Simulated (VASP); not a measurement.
Method: HSE06 screened hybrid, VASP's PBE PAW potentials (set 64) (plane waves; VASP).

A VASP calculation is set up with these files.

File KPOINTS:
```
Automatic mesh
0
Gamma
1 1 1
0 0 0
```

**POSCAR**
```
La36HO53
1
   11.8208521095     0.0000000000     0.0000000000
   -5.9104260547    10.2371572038     0.0000000000
    0.0000000000     0.0000000000    12.3173448209
La O H
36 53 1
Direct
  0.2220316448   0.1110986481   0.3759612628
  0.1121254090   0.2236758649   0.1246427720
  0.2218666360   0.1103775421   0.8767108201
  0.1103093746   0.2214780788   0.6242064830
  0.2156990378   0.4412343790   0.3799329368
  0.1122086003   0.5553372943   0.1247650708
  0.2210685143   0.4440907256   0.8745179249
  0.1100818500   0.5556968465   0.6241673109
  0.2220642529   0.7780213911   0.3759116631
  0.1110606471   0.8890283455   0.1237693944
  0.2218358219   0.7781244772   0.8768140634
  0.1110335640   0.8888016284   0.6228012738
  0.5552333583   0.1110778330   0.3762002621
  0.4447569637   0.2238403113   0.1247836333
  0.5548366418   0.1108823617   0.8778021567
  0.4443047100   0.2213406762   0.6241597090
  0.5588345197   0.4414251388   0.3800878425
  0.4443229331   0.5553309967   0.1139011939
  0.5561434220   0.4440105410   0.8743871721
  0.4443401145   0.5557108986   0.6228972240
  0.5584029598   0.7839763412   0.3798883191
  0.4446659947   0.8878316409   0.1246914239
  0.5559661857   0.7789205445   0.8745926809
  0.4443886795   0.8899181286   0.6241952307
  0.8888440156   0.1109734771   0.3761800641
  0.7777153171   0.2223380252   0.1246881369
  0.8892795050   0.1107679811   0.8777855086
  0.7777563557   0.2222154609   0.6253006475
  0.8889409636   0.4447589604   0.3762072142
  0.7763598668   0.5554149889   0.1248127184
  0.8891398297   0.4451353221   0.8778379158
  0.7787367948   0.5555976739   0.6241277945
  0.8890253551   0.7782037368   0.3759239926
  0.7760693637   0.8876971475   0.1246295659
  0.8895190409   0.7781057349   0.8767193119
  0.7784655980   0.8897575559   0.6242304821
  0.2223871849   0.1116739849   0.1772383789
  0.1103862445   0.2217338723   0.3230164848
  0.0002112381   0.9999494346   0.9997418697
  0.2226923747   0.1122176610   0.6757959668
  0.1103870524   0.2213271957   0.8226006623
  0.9997882950   0.9999298457   0.5003515797
  0.2291390825   0.4480720126   0.1833102022
  0.1106389369   0.5557072342   0.3232110306
  0.0032990253   0.3351388020   0.0015336679
  0.2211527735   0.4440579326   0.6765791717
  0.1101524532   0.5558421756   0.8224490388
  0.0048965725   0.3359567446   0.4968735421
  0.2223115496   0.7777058031   0.1772858315
  0.1110510257   0.8890219540   0.3228559009
  0.9998333838   0.6667621779   0.9998855889
  0.2227659045   0.7773057745   0.6758694250
  0.1110047552   0.8888209245   0.8221705286
  0.0001009008   0.6668244212   0.5008690819
  0.5554221861   0.1111960302   0.1769747012
  0.4443667262   0.2218683614   0.3232347732
  0.3331389490   0.0000708395   0.9998009676
  0.5570026915   0.1120360039   0.6761242248
  0.4442349188   0.2213189823   0.8223864175
  0.3332242040   0.0000454900   0.5006690304
  0.5522650269   0.4480547940   0.1834926194
  0.3344997469   0.3351725893   0.0009433256
  0.5559900076   0.4440766192   0.6763385613
  0.4443931971   0.5556140318   0.8235618988
  0.3373554220   0.3421389686   0.4942913020
  0.5516244926   0.7705789431   0.1831057304
  0.4443097568   0.8894573465   0.3230567924
  0.3337763988   0.6657507761   0.0006200060
  0.5559318287   0.7788116656   0.6767637826
  0.4441709181   0.8898330742   0.8225625204
  0.3380240485   0.6623864871   0.4942244670
  0.8888030200   0.1110203175   0.1767544262
  0.7777003794   0.2223060916   0.3237200172
  0.6648644724   0.9966560566   0.0016062408
  0.8882416168   0.1118081330   0.6761312907
  0.7777736564   0.2221550558   0.8243040623
  0.6638835633   0.9949381334   0.4970326762
  0.8888809685   0.4446244676   0.1771183216
  0.7782379716   0.5558007714   0.3232919887
  0.6650920608   0.3350780567   0.0014463493
  0.8879992690   0.4429160957   0.6761055021
  0.7788319643   0.5558156952   0.8222991506
  0.6643631595   0.3359204246   0.4968000783
  0.8884708632   0.7778210958   0.1772714427
  0.7780830207   0.8894207771   0.3229876058
  0.6650251262   0.6656900714   0.0007586259
  0.8875832339   0.7772276269   0.6756922891
  0.7786972552   0.8896967890   0.8226149162
  0.6570473241   0.6622498453   0.4940337960
  0.4443419605   0.5554428428   0.3208949709
```

### INCAR
```
SYSTEM = La36HO53
PREC = Normal
ENCUT = 400
EDIFF = 1E-5
NELM = 50
ALGO = Normal
LREAL = Auto
LASPH = .TRUE.
ISMEAR = 0
SIGMA = 0.05
GGA = PE
LMAXMIX = 6
LWAVE = .FALSE.
LCHARG = .FALSE.
NELMIN = 4
ISYM = 0
NELECT = 714.0
HFSCREEN = 0.2
AEXX = 0.25
LHFCALC = .TRUE.
PRECFOCK = Fast
ISIF = 0
```

POTCAR, in this order: La O H (PBE.64 set). Program: vasp_gam. Read from the step before: WAVECAR.

Output of the run:

File OSZICAR:
```
       N       E                     dE             d eps       ncg     rms          rms(c)
DAV:   1    -0.883524792975E+03   -0.88352E+03   -0.51452E+01  1416   0.270E+01    0.431E+00
DAV:   2    -0.883388896611E+03    0.13590E+00   -0.30264E+00  1488   0.547E+00    0.278E+00
DAV:   3    -0.883099077875E+03    0.28982E+00   -0.14933E+00  1512   0.316E+00    0.184E+00
DAV:   4    -0.883119580940E+03   -0.20503E-01   -0.31298E-01  1624   0.135E+00    0.134E+00
DAV:   5    -0.883107374589E+03    0.12206E-01   -0.64919E-02  1664   0.691E-01    0.621E-01
DAV:   6    -0.883107475529E+03   -0.10094E-03   -0.16848E-02  1632   0.322E-01    0.344E-01
DAV:   7    -0.883107069991E+03    0.40554E-03   -0.40443E-03  1696   0.193E-01    0.236E-01
DAV:   8    -0.883107046065E+03    0.23926E-04   -0.15434E-03  1712   0.105E-01    0.159E-01
DAV:   9    -0.883107055231E+03   -0.91669E-05   -0.39360E-04  1568   0.654E-02    0.100E-01
DAV:  10    -0.883107064536E+03   -0.93045E-05   -0.95562E-05   984   0.344E-02
   1 F= -.88310706E+03 E0= -.88310706E+03  d E =-.312537E-14
```

OUTCAR:
```
------------------------ aborting loop because EDIFF is reached ----------------------------------------
  volume of cell :     1490.55
      direct lattice vectors                 reciprocal lattice vectors
    11.820852110  0.000000000  0.000000000     0.084596270  0.048841684  0.000000000
    -5.910426055 10.237157204  0.000000000     0.000000000  0.097683369  0.000000000
     0.000000000  0.000000000 12.317344821     0.000000000  0.000000000  0.081186328
 POSITION                                       TOTAL-FORCE (eV/Angst)
 -----------------------------------------------------------------------------------
      1.96796      1.13733      4.63084         0.000132     -0.013637     -0.157429
      0.00340      2.28980      1.53527        -0.001176     -0.014411      0.144958
      1.97027      1.12995     10.79875        -0.002192      0.001158     -0.159547
     -0.00508      2.26731      7.68857        -0.017416     -0.010320      0.160774
     -0.05814      4.51699      4.67976        -0.104262     -0.058459     -0.098031
     -1.95588      5.68508      1.53677        -0.015107      0.007882      0.141775
     -0.01155      4.54623     10.77174         0.008270      0.000888     -0.159178
     -1.98314      5.68876      7.68808        -0.009861     -0.015785      0.160239
     -1.97345      7.96473      4.63023        -0.006309      0.005253     -0.155391
     -3.94170      9.10112      1.52451        -0.003679      0.003418      0.119821
     -1.97676      7.96578     10.80002        -0.000822      0.001471     -0.166814
     -3.94068      9.09880      7.67126        -0.004416      0.004187      0.131530
      5.90681      1.13712      4.63379        -0.012193     -0.007390     -0.152501
      3.93441      2.29149      1.53700        -0.002579     -0.017600      0.139569
      5.90328      1.13512     10.81219        -0.015297     -0.009996     -0.145085
      3.94384      2.26590      7.68799         0.017581     -0.006076      0.159201
      3.99689      4.51894      4.68167         0.097783     -0.062089     -0.104063
      1.97003      5.68501      1.40296         0.001167      0.001793      0.047689
      3.94980      4.54541     10.77013        -0.010055      0.003402     -0.153805
      1.96799      5.68890      7.67244         0.002517     -0.001145      0.156643
      1.96716      8.02569      4.67922         0.006103      0.124980     -0.098873
      0.00887      9.08887      1.53587        -0.015442      0.011166      0.144027
      1.96824      7.97393     10.77266         0.001754     -0.007485     -0.161264
     -0.00674      9.11023      7.68843         0.006932      0.016801      0.161069
      9.85099      1.13605      4.63354         0.016518     -0.008519     -0.157857
      7.87915      2.27611      1.53583         0.002971     -0.004686      0.144949
      9.85736      1.13395     10.81199         0.014952     -0.007776     -0.144029
      7.88035      2.27485      7.70204        -0.000155     -0.000186      0.163269
      7.87932      4.55307      4.63387         0.000821      0.011048     -0.147517
      5.89450      5.68587      1.53736         0.015624      0.009458      0.138062
      7.87945      4.55692     10.81263        -0.000377      0.017417     -0.147035
      5.92151      5.68774      7.68760         0.011352     -0.013911      0.161571
      5.90952      7.96659      4.63039         0.010846      0.006443     -0.157453
      3.92713      9.08750      1.53511         0.014041      0.012869      0.145714
      5.91594      7.96559     10.79885        -0.000746      0.000372     -0.161040
      3.94328      9.10859      7.68886        -0.000384      0.021623      0.158885
      1.96877      1.14322      2.18311         0.003915      0.016524     -0.014638
     -0.00568      2.26992      3.97871        -0.010966     -0.005241      0.031307
     -5.90763     10.23664     12.31417        -0.003916      0.001944     -0.009969
      1.96916      1.14879      8.32401         0.000324      0.018096     -0.040985
     -0.00327      2.26576     10.13226        -0.000481      0.005075      0.018778
      5.90834     10.23644      6.16300        -0.009562      0.007822     -0.008077
      0.06032      4.58698      2.25789         0.000728     -0.000545     -0.009058
     -1.97662      5.68886      3.98110        -0.022671     -0.009617      0.029640
     -1.94182      3.43087      0.01889         0.022742      0.007193      0.010776
     -0.01036      4.54589      8.33366        -0.005004      0.008000     -0.032517
     -1.98317      5.69024     10.13039        -0.000428     -0.008972      0.019726
     -1.92777      3.43924      6.12016        -0.001102     -0.009549      0.008657
     -1.96866      7.96150      2.18369         0.023444     -0.014860     -0.023398
     -3.94178      9.10106      3.97673         0.000286     -0.001834      0.044721
      7.87803      6.82575     12.31594        -0.000760      0.008494     -0.013103
     -1.96093      7.95740      8.32492         0.022620     -0.014368     -0.043155
     -3.94114      9.09900     10.12696         0.000802      0.001501     -0.003282
     -3.94002      6.82639      6.16938        -0.003259     -0.004919     -0.011727
      5.90835      1.13833      2.17986        -0.001461     -0.010483     -0.022067
      3.94146      2.27130      3.98139         0.019916     -0.008112      0.032371
      3.93757      0.00073     12.31489        -0.008329     -0.002052     -0.011498
      5.92207      1.14693      8.32806        -0.000612     -0.011897     -0.021582
      3.94315      2.26568     10.12962         0.003902      0.009266      0.021966
      3.93873      0.00047      6.16691         0.003796      0.003802     -0.010407
      3.88005      4.58681      2.26014        -0.020841      0.003969     -0.010974
      1.97306      3.43121      0.01162        -0.005901      0.009150      0.009449
      3.94759      4.54608      8.33070        -0.000033      0.000232     -0.031614
      1.96919      5.68791     10.14410         0.007005     -0.005425      0.043414
      1.96564      3.50253      6.08836         0.007198      0.034114     -0.002710
      1.96622      7.88854      2.25538         0.003633      0.005971     -0.003076
     -0.00495      9.10551      3.97920        -0.001952      0.025252      0.030526
      0.01065      6.81540      0.00764         0.012867     -0.005820      0.008528
      1.96848      7.97282      8.33593        -0.008180      0.001179     -0.034288
     -0.00881      9.10936     10.13179         0.006883      0.004298      0.019144
      0.08075      6.78095      6.08753         0.021350     -0.014283     -0.002042
      9.85023      1.13653      2.17715        -0.001112      0.003263     -0.016171
      7.87916      2.27578      3.98737        -0.002088     -0.002258      0.027456
      1.96860     10.20292      0.01978         0.004806     -0.024912      0.009022
      9.83894      1.14460      8.32814        -0.004621      0.000557     -0.022423
      7.88092      2.27424     10.15324        -0.008181      0.006412      0.053003
      1.96716     10.18534      6.12212         0.007571      0.008718      0.006383
      7.87941      4.55169      2.18163         0.006224      0.005774     -0.025297
      5.91442      5.68982      3.98210         0.022184     -0.010459      0.033361
      5.88150      3.43025      0.01782        -0.021192      0.012622      0.011068
      7.87909      4.53420      8.32782         0.008712      0.009208     -0.020397
      5.92135      5.68997     10.12854        -0.009010     -0.011793      0.023400
      5.86791      3.43887      6.11926        -0.001270     -0.000415      0.009220
      5.90523      7.96268      2.18351        -0.013381     -0.017061     -0.017343
      3.94075      9.10514      3.97835        -0.007317      0.013193      0.031648
      3.92665      6.81477      0.00934        -0.009420     -0.001264      0.011077
      5.89824      7.95660      8.32273        -0.014702     -0.008830     -0.040968
      3.94638      9.10797     10.13243        -0.004146     -0.002007      0.018080
      3.85268      6.77956      6.08518        -0.019202     -0.021672      0.000794
      1.96960      5.68616      3.95257         0.003295     -0.005141     -0.013581
 -----------------------------------------------------------------------------------
    total drift:                               -0.030164      0.017389      0.113991
  FREE ENERGIE OF THE ION-ELECTRON SYSTEM (eV)
  ---------------------------------------------------
  free  energy   TOTEN  =      -883.1070645360 eV

  energy  without entropy=     -883.1070645360  energy(sigma->0) =     -883.10706454

  exchange ACFDT corr.  =         0.00000000  see jH, gK, PRB 81, 115126
```
(Selected blocks of OUTCAR.)

OUTCAR:
```
 val. band max:        4.8483492727   @ k =   0.0000   0.0000   0.0000

 cond. band min:      10.1591529113   @ k =   0.0000   0.0000   0.0000


 Fermi energy:         5.1217702032

 k-point     1 :       0.0000    0.0000    0.0000
  band No.  band energies     occupation
      1     -26.9049      2.00000
      2     -26.8094      2.00000
      3     -26.7723      2.00000
      4     -26.7710      2.00000
      5     -26.7685      2.00000
      6     -26.7523      2.00000
      7     -26.7427      2.00000
      8     -26.7421      2.00000
      9     -26.7322      2.00000
     10     -26.6984      2.00000
     11     -26.6955      2.00000
     12     -26.6949      2.00000
     13     -26.6848      2.00000
     14     -26.6845      2.00000
     15     -26.6782      2.00000
     16     -26.6700      2.00000
     17     -26.6696      2.00000
     18     -26.6637      2.00000
     19     -26.6540      2.00000
     20     -26.6537      2.00000
     21     -26.6427      2.00000
     22     -26.6320      2.00000
     23     -26.6252      2.00000
     24     -26.6207      2.00000
     25     -26.6201      2.00000
     26     -26.6182      2.00000
     27     -26.6056      2.00000
     28     -26.6001      2.00000
     29     -26.5997      2.00000
     30     -26.5986      2.00000
     31     -26.5900      2.00000
     32     -26.5885      2.00000
     33     -26.5765      2.00000
     34     -26.5763      2.00000
     35     -26.5700      2.00000
     36     -26.5375      2.00000
     37     -14.0015      2.00000
     38     -13.9686      2.00000
     39     -13.9668      2.00000
     40     -13.9259      2.00000
     41     -13.9061      2.00000
     42     -13.9052      2.00000
     43     -13.9046      2.00000
     44     -13.8872      2.00000
     45     -13.8865      2.00000
     46     -13.8759      2.00000
     47     -13.8660      2.00000
     48     -13.8464      2.00000
     49     -13.8462      2.00000
     50     -13.7948      2.00000
     51     -13.7896      2.00000
...
```

The cell is charged, with a uniform compensating background. The supercell is sampled at Γ alone, which is coarse: total energies, pressure and levels can be off, energies of defects by several tenths of an eV.

The cell is a supercell of trigonal La2O3 (P-3m1) with a defect: one H in place of one O (H_O2, where the 2 labels the oxygen site), charge +1. The cell's shape comes from a PBE relaxation. The run is not spin-polarised, so no state with unpaired spins was tried.
